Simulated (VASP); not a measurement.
All values below come from PBEsol GGA, VASP's PBE PAW potentials (set 64) (plane waves; VASP). For the alloy's cell: Numerical set-up: 520 eV cut-off, 7×7×13 Γ-centred mesh, tetrahedra with Blöchl corrections, potentials Ti_sv C Nb_sv.

```csv
end member,E (eV/atom),V (Å³/atom),gap (eV)
NbC (rock salt),-10.9286,11.00,0.00
TiC (rock salt),-9.9009,9.90,0.00
```

An ordered cell with a fraction 0.50 of the second end member relaxes to

```xyz
8
Lattice="0.0110 4.3682 4.3746 4.3787 0.0005 4.3851 2.1896 2.1896 0.0000" Properties=species:S:1:pos:R:3 pbc="T T T"
Ti     0.0000     0.0000     0.0000
Ti     2.1893     0.0002     2.1926
C      2.2095     2.1697     2.1725
C      4.3988     2.1699     4.3650
C      2.1804     4.3883     4.3946
C      4.3698     4.3885     6.5872
Nb     0.0055     2.1841     2.1873
Nb     2.1948     2.1843     4.3798
```

Estimate the mixing energy, the deviation from a linear volume and the gap.

Its energy is -10.4465 eV/atom, so the mixing energy is -32 meV/atom. The volume of 10.47 Å³/atom lies +0.2 % from the linear mean. The cell is without a gap at this level.
